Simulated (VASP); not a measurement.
An input for the unnamed code (written as the equivalent of a VASP run, and not itself run):

Unnamed-code input:
```yaml
crystal:
  lattice:
    - [0.0000000, 2.1896998, 2.1896998]
    - [2.1896998, 0.0000000, 2.1896998]
    - [2.1896998, 2.1896998, 0.0000000]
  atoms:
    - { symbol: Si, position: [-0.0057085, 0.0057085, 0.0057085] }
    - { symbol: C, position: [0.2500000, 0.2500000, 0.2500000] }
kpoints:
  mp_grid: { grid: [10, 10, 10] }
hamiltonian:
  xc: pbe
  pseudopotentials: { kind: paw }
scf:
  occupations: { method: gaussian, width: 0.05 }
  max_iter: 100
output: { forces: true, stress: true, eigenvalues: true }
```

Write the VASP files for the same calculation (PBE).

This is not unique; one that fits is 
File POSCAR:
```
SiC
1
   -0.0000000000     2.1896998039     2.1896998039
    2.1896998039     0.0000000000     2.1896998039
    2.1896998039     2.1896998039     0.0000000000
Si C
1 1
Direct
 -0.0057085451   0.0057085451   0.0057085451
  0.2500000000   0.2500000000   0.2500000000
```

### KPOINTS
```
Automatic mesh
0
Gamma
10 10 10
0 0 0
```

### INCAR
```
SYSTEM = SiC
PREC = Accurate; ENCUT = 600; LREAL = F
LASPH = T
EDIFF = 1E-7; NELM = 100; ALGO = Normal
ISMEAR = 0; SIGMA = 0.05
GGA = PE
ISIF = 2
LWAVE = F; LCHARG = F
```

POTCAR, in this order: Si C (PBE.64 set). Program: vasp_std.

The two are equivalent in intent, not identical: each code has its own PAW files, so the cut-off isn't converted (ENCUT is set for VASP's; basis.ecutwfc is left out, and the unnamed code then takes the one that its files recommend); the unnamed code stops its SCF on the density residual and VASP on the energy change (EDIFF).

The compound is SiC in the zinc blende structure. This cell was strained or had an atom moved on purpose.
